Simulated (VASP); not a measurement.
Output of a VASP run:

**OSZICAR**
```
...
DAV:   7    -0.152884745616E+03    0.48557E-05   -0.74258E-05  3502   0.688E-02
   6 F= -.15288475E+03 E0= -.15288513E+03  d E =-.157944E-02
       N       E                     dE             d eps       ncg     rms          rms(c)
DAV:   1    -0.152882094707E+03    0.26558E-02   -0.25963E-01  3610   0.435E+00    0.134E-01
DAV:   2    -0.152886241558E+03   -0.41469E-02   -0.39525E-02  4226   0.106E+00    0.319E-01
DAV:   3    -0.152885058694E+03    0.11829E-02   -0.11235E-02  4676   0.751E-01    0.871E-02
DAV:   4    -0.152885039385E+03    0.19309E-04   -0.11311E-03  5151   0.208E-01    0.632E-02
DAV:   5    -0.152885017086E+03    0.22299E-04   -0.36436E-04  4383   0.153E-01    0.312E-02
DAV:   6    -0.152885010948E+03    0.61380E-05   -0.16694E-04  4062   0.104E-01    0.181E-02
DAV:   7    -0.152885008658E+03    0.22907E-05   -0.28738E-05  2638   0.445E-02
   7 F= -.15288501E+03 E0= -.15288545E+03  d E =-.184248E-02
       N       E                     dE             d eps       ncg     rms          rms(c)
DAV:   1    -0.152881102555E+03    0.39084E-02   -0.47666E-01  3579   0.570E+00    0.163E-01
DAV:   2    -0.152887530344E+03   -0.64278E-02   -0.62480E-02  3942   0.130E+00    0.356E-01
DAV:   3    -0.152886213620E+03    0.13167E-02   -0.16624E-02  4618   0.932E-01    0.111E-01
DAV:   4    -0.152886055545E+03    0.15808E-03   -0.21800E-03  5059   0.288E-01    0.653E-02
DAV:   5    -0.152886038351E+03    0.17194E-04   -0.47386E-04  4342   0.171E-01    0.386E-02
DAV:   6    -0.152886029288E+03    0.90628E-05   -0.27178E-04  4383   0.136E-01    0.218E-02
DAV:   7    -0.152886027011E+03    0.22768E-05   -0.40852E-05  3020   0.522E-02
   8 F= -.15288603E+03 E0= -.15288647E+03  d E =-.101835E-02
       N       E                     dE             d eps       ncg     rms          rms(c)
DAV:   1    -0.152861075933E+03    0.24953E-01   -0.25023E+00  3578   0.131E+01    0.372E-01
DAV:   2    -0.152894716825E+03   -0.33641E-01   -0.32655E-01  3925   0.296E+00    0.816E-01
DAV:   3    -0.152887893371E+03    0.68235E-02   -0.86138E-02  4644   0.218E+00    0.253E-01
DAV:   4    -0.152887095090E+03    0.79828E-03   -0.11522E-02  5002   0.653E-01    0.149E-01
DAV:   5    -0.152887021394E+03    0.73696E-04   -0.26090E-03  4695   0.403E-01    0.927E-02
DAV:   6    -0.152886947625E+03    0.73769E-04   -0.14463E-03  4782   0.313E-01    0.457E-02
DAV:   7    -0.152886944700E+03    0.29253E-05   -0.20662E-04  4812   0.104E-01    0.172E-02
DAV:   8    -0.152886946716E+03   -0.20158E-05   -0.44044E-05  3478   0.423E-02
   9 F= -.15288695E+03 E0= -.15288738E+03  d E =-.193806E-02
       N       E                     dE             d eps       ncg     rms          rms(c)
DAV:   1    -0.152878685979E+03    0.82587E-02   -0.88528E-01  3594   0.759E+00    0.224E-01
DAV:   2    -0.152889261241E+03   -0.10575E-01   -0.10618E-01  3683   0.166E+00    0.397E-01
DAV:   3    -0.152888092558E+03    0.11687E-02   -0.25179E-02  4647   0.116E+00    0.190E-01
DAV:   4    -0.152887581944E+03    0.51061E-03   -0.43135E-03  5100   0.413E-01    0.912E-02
DAV:   5    -0.152887583734E+03   -0.17904E-05   -0.10470E-03  4368   0.247E-01    0.760E-02
DAV:   6    -0.152887543134E+03    0.40600E-04   -0.96655E-04  4502   0.266E-01    0.360E-02
DAV:   7    -0.152887532311E+03    0.10824E-04   -0.15023E-04  4464   0.964E-02    0.108E-02
DAV:   8    -0.152887533363E+03   -0.10520E-05   -0.16406E-05  2491   0.340E-02
  10 F= -.15288753E+03 E0= -.15288790E+03  d E =-.586647E-03
```

### OUTCAR
```
------------------------ aborting loop because EDIFF is reached ----------------------------------------
  FORCE on cell =-STRESS in cart. coord.  units (eV):
  Direction    XX          YY          ZZ          XY          YZ          ZX
  --------------------------------------------------------------------------------------
  Total        4.8040168    -10.2444497     -1.3428215      0.0000000      0.0000000      0.0000000
  in kB       22.2868461    -47.5261604     -6.2296319      0.0000000      0.0000000      0.0000000
  external PRESSURE =     -10.4896487 kB  Pullay stress =       0.0000000 kB
  volume of cell :      345.36
      direct lattice vectors                 reciprocal lattice vectors
     3.004597281  0.000000000  0.000000000     0.332823306  0.000000000  0.000000000
     0.000000000  4.249141873  0.000000000     0.000000000  0.235341636  0.000000000
     0.000000000  0.000000000 27.050729654     0.000000000  0.000000000  0.036967580
 POSITION                                       TOTAL-FORCE (eV/Angst)
 -----------------------------------------------------------------------------------
      0.00000      0.00000      8.45711         0.000000      0.000000     -0.022578
      1.50230      2.12457      9.66754         0.000000      0.000000      0.003424
      0.00000      0.00000     11.28940         0.000000      0.000000     -0.009146
      1.50230      2.12457     12.78631         0.000000      0.000000      0.007898
      0.00000      0.00000     14.26442         0.000000      0.000000     -0.007898
      1.50230      2.12457     15.76133         0.000000      0.000000      0.009146
      0.00000      0.00000     17.38319         0.000000      0.000000     -0.003424
      1.50230      2.12457     18.59362         0.000000      0.000000      0.022578
      1.50230      0.00000      9.75281         0.000000      0.000000      0.012185
      0.00000      2.12457      8.29758         0.000000      0.000000      0.001892
      1.50230      0.00000     12.77692         0.000000      0.000000     -0.004390
      0.00000      2.12457     11.28622         0.000000      0.000000      0.017003
      1.50230      0.00000     15.76450         0.000000      0.000000     -0.017003
      0.00000      2.12457     14.27381         0.000000      0.000000      0.004390
      1.50230      0.00000     18.75315         0.000000      0.000000     -0.001892
      0.00000      2.12457     17.29791         0.000000      0.000000     -0.012185
 -----------------------------------------------------------------------------------
    total drift:                                0.000000      0.000000      0.000000
  FREE ENERGIE OF THE ION-ELECTRON SYSTEM (eV)
  ---------------------------------------------------
  free  energy   TOTEN  =      -152.8875333626 eV

  energy  without entropy=     -152.8886282414  energy(sigma->0) =     -152.88789832

 reached required accuracy - stopping structural energy minimisation
```
(Selected blocks of OUTCAR.)

File POSCAR:
```
TiN(110) slab
1
    3.0045972811    -0.0000000000    -0.0000000000
   -0.0000000000     4.2491418732     0.0000000000
    0.0000000000     0.0000000000    27.0507296545
Ti N
8 8
Direct
  0.0000000000   0.0000000000   0.3109445188
  0.5000000000   0.5000000000   0.3583704543
  0.0000000000   0.0000000000   0.4161883724
  0.5000000000   0.5000000000   0.4714967685
  0.0000000000   0.0000000000   0.5285032315
  0.5000000000   0.5000000000   0.5838116276
  0.0000000000   0.0000000000   0.6416295457
  0.5000000000   0.5000000000   0.6890554812
  0.5000000000   0.0000000000   0.3585188429
  0.0000000000   0.5000000000   0.3058175573
  0.5000000000   0.0000000000   0.4720393024
  0.0000000000   0.5000000000   0.4170358929
  0.5000000000   0.0000000000   0.5829641071
  0.0000000000   0.5000000000   0.5279606976
  0.5000000000   0.0000000000   0.6941824427
  0.0000000000   0.5000000000   0.6414811571
```

Problem. Write an INCAR and KPOINTS that could have produced this output.

Solution. One answer among several that fit: the input of the run itself, PBE GGA, plane waves, VASP's PBE PAW potentials (set 64).

**KPOINTS**
```
K-points
0
gamma
9 7 1
0 0 0
```

INCAR:
```
LCHARG=.FALSE.
LWAVE=.TRUE.
LREAL=.FALSE.   ! projection in real space or not
IBRION=2   ! conjugate gradients
ALGO=Normal
NELMIN=4
IDIPOL=3
ISIF=2   ! forces and stress, cell fixed
LASPH=.TRUE.   ! aspherical one-centre terms
DIPOL=0.5 0.5 0.5
LMAXMIX=4
ENCUT=450   ! plane-wave cut-off (eV)
PREC=Normal
LDIPOL=.TRUE.
NSW=120   ! most ionic steps
ISMEAR=1   ! Methfessel-Paxton
EDIFFG=-0.03
EDIFF=1E-5
GGA=PE   ! PBE
NELM=100
SIGMA=0.1   ! width (eV)
SYSTEM=TiN(110) slab
```

POTCAR, in this order: Ti_sv N (PBE.64 set). Program: vasp_std.

At this cut-off the stress carries a Pulay error, which pulls relaxed volumes low.

The cell is a thin slab with vacuum, built from TiN (rock salt): (110) face.
